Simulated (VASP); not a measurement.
OSZICAR of a VASP run on SrTe (relaxed from the CsCl type structure, space group Pm-3m):

**OSZICAR**
```
       N       E                     dE             d eps       ncg     rms          rms(c)
DAV:   1     0.671212315065E+02    0.67121E+02   -0.75176E+03  1344   0.119E+03
DAV:   2    -0.385481148040E+01   -0.70976E+02   -0.66365E+02  1656   0.214E+02
DAV:   3    -0.702259721888E+01   -0.31678E+01   -0.31260E+01  1788   0.400E+01
DAV:   4    -0.716024070669E+01   -0.13764E+00   -0.13748E+00  1912   0.819E+00
DAV:   5    -0.716285226822E+01   -0.26116E-02   -0.26115E-02  1828   0.991E-01    0.286E+01
DAV:   6    -0.708590965296E+01    0.76943E-01   -0.77555E-02  1656   0.207E+00    0.175E+01
DAV:   7    -0.706533017928E+01    0.20579E-01   -0.11067E-01  2092   0.268E+00    0.569E-01
DAV:   8    -0.706372266162E+01    0.16075E-02   -0.96307E-03  1616   0.671E-01    0.238E-01
DAV:   9    -0.706384281205E+01   -0.12015E-03   -0.51215E-04  1700   0.162E-01    0.953E-02
DAV:  10    -0.706383956323E+01    0.32488E-05   -0.48505E-05  1628   0.474E-02    0.247E-02
DAV:  11    -0.706384331458E+01   -0.37514E-05   -0.28846E-06  1600   0.166E-02    0.132E-02
DAV:  12    -0.706384304463E+01    0.26995E-06   -0.23161E-07  1036   0.419E-03
   1 F= 0.56698371E+01 E0= 0.56698073E+01  d E =0.566984E+01
       N       E                     dE             d eps       ncg     rms          rms(c)
DAV:   1    -0.102070185635E+02   -0.31432E+01   -0.19431E+02  1512   0.122E+02    0.684E+01
DAV:   2    -0.376026868220E+01    0.64467E+01   -0.90409E+00  1544   0.313E+01    0.143E+01
DAV:   3    -0.207699959599E+01    0.16833E+01   -0.50846E+00  2040   0.160E+01    0.521E+00
DAV:   4    -0.209807679672E+01   -0.21077E-01   -0.51020E-01  2080   0.449E+00    0.400E+00
DAV:   5    -0.218127018483E+01   -0.83193E-01   -0.23917E-01  2076   0.274E+00    0.808E-01
DAV:   6    -0.218602480664E+01   -0.47546E-02   -0.79773E-03  1964   0.867E-01    0.717E-01
DAV:   7    -0.218604066427E+01   -0.15858E-04   -0.81511E-04  1708   0.208E-01    0.304E-01
DAV:   8    -0.218591374857E+01    0.12692E-03   -0.88299E-05  2164   0.973E-02    0.101E-01
DAV:   9    -0.218590784375E+01    0.59048E-05   -0.56365E-05  2096   0.414E-02    0.262E-02
DAV:  10    -0.218590816704E+01   -0.32329E-06   -0.64215E-07  1068   0.760E-03
   2 F= 0.70060861E+01 E0= 0.70060846E+01  d E =0.133625E+01
       N       E                     dE             d eps       ncg     rms          rms(c)
DAV:   1    -0.933778156246E+01   -0.71519E+01   -0.85959E+01  1464   0.828E+01    0.409E+01
DAV:   2    -0.764571204824E+01    0.16921E+01   -0.11284E+01  2092   0.233E+01    0.196E+01
DAV:   3    -0.656667208510E+01    0.10790E+01   -0.12426E+00  2276   0.761E+00    0.198E+01
DAV:   4    -0.630099956587E+01    0.26567E+00   -0.70360E-01  2156   0.507E+00    0.108E+01
DAV:   5    -0.627202413503E+01    0.28975E-01   -0.59192E-01  2164   0.469E+00    0.809E-01
DAV:   6    -0.627441699161E+01   -0.23929E-02   -0.74679E-03  1620   0.724E-01    0.408E-01
DAV:   7    -0.627575709403E+01   -0.13401E-02   -0.48843E-03  2100   0.369E-01    0.113E-01
DAV:   8    -0.627562309698E+01    0.13400E-03   -0.29074E-04  2200   0.134E-01    0.783E-02
DAV:   9    -0.627561787909E+01    0.52179E-05   -0.11826E-05  1668   0.307E-02    0.390E-02
DAV:  10    -0.627561888473E+01   -0.10056E-05   -0.12427E-05  1928   0.127E-02    0.337E-03
DAV:  11    -0.627561886174E+01    0.22993E-07   -0.27637E-07   832   0.499E-03
   3 F= 0.54795105E+01 E0= 0.54796481E+01  d E =-.190327E+00
       N       E                     dE             d eps       ncg     rms          rms(c)
DAV:   1    -0.619193494685E+01    0.83684E-01   -0.95440E-02  1504   0.265E+00    0.732E-01
DAV:   2    -0.618921367272E+01    0.27213E-02   -0.80303E-03  1768   0.815E-01    0.395E-01
DAV:   3    -0.618808196696E+01    0.11317E-02   -0.24179E-03  2316   0.360E-01    0.265E-01
DAV:   4    -0.618810365990E+01   -0.21693E-04   -0.23800E-04  2060   0.942E-02    0.110E-01
DAV:   5    -0.618813889606E+01   -0.35236E-04   -0.13586E-04  2148   0.672E-02    0.247E-02
DAV:   6    -0.618814615479E+01   -0.72587E-05   -0.85083E-06  2136   0.219E-02    0.820E-03
DAV:   7    -0.618814621525E+01   -0.60460E-07   -0.30527E-07   856   0.581E-03
   4 F= 0.54775417E+01 E0= 0.54777146E+01  d E =-.192295E+00
       N       E                     dE             d eps       ncg     rms          rms(c)
DAV:   1    -0.616766846933E+01    0.20478E-01   -0.51694E-03  1508   0.619E-01    0.171E-01
DAV:   2    -0.616752126737E+01    0.14720E-03   -0.44121E-04  1760   0.190E-01    0.933E-02
DAV:   3    -0.616745952891E+01    0.61738E-04   -0.12619E-04  2332   0.826E-02    0.637E-02
DAV:   4    -0.616746107288E+01   -0.15440E-05   -0.14010E-05  2064   0.227E-02    0.264E-02
DAV:   5    -0.616746381625E+01   -0.27434E-05   -0.76219E-06  2116   0.160E-02    0.564E-03
DAV:   6    -0.616746456758E+01   -0.75133E-06   -0.29123E-07   808   0.508E-03
   5 F= 0.54774963E+01 E0= 0.54776739E+01  d E =-.192341E+00
```

Question: Which electronic solver shows in the log?

Answer: It is blocked Davidson (ALGO = Normal, or the opening steps of other solvers). The INCAR had ALGO = Normal.

Question: Can the final energy be trusted as converged?

Answer: The run converged. It stopped with EDIFF = 1E-6, NELM = 100, NSW = 40 and EDIFFG = -0.02 after 5 ionic steps (PBEsol GGA, plane waves, VASP's PBE PAW potentials (set 64)). Energy and stress use the plane-wave basis of the starting cell.

The structure was generated: SrTe was put into the CsCl type type (Pm-3m), which need not be its known phase. This run relaxes it under an external pressure of 45 GPa. Symmetry was kept, so distortions that lower it aren't found.
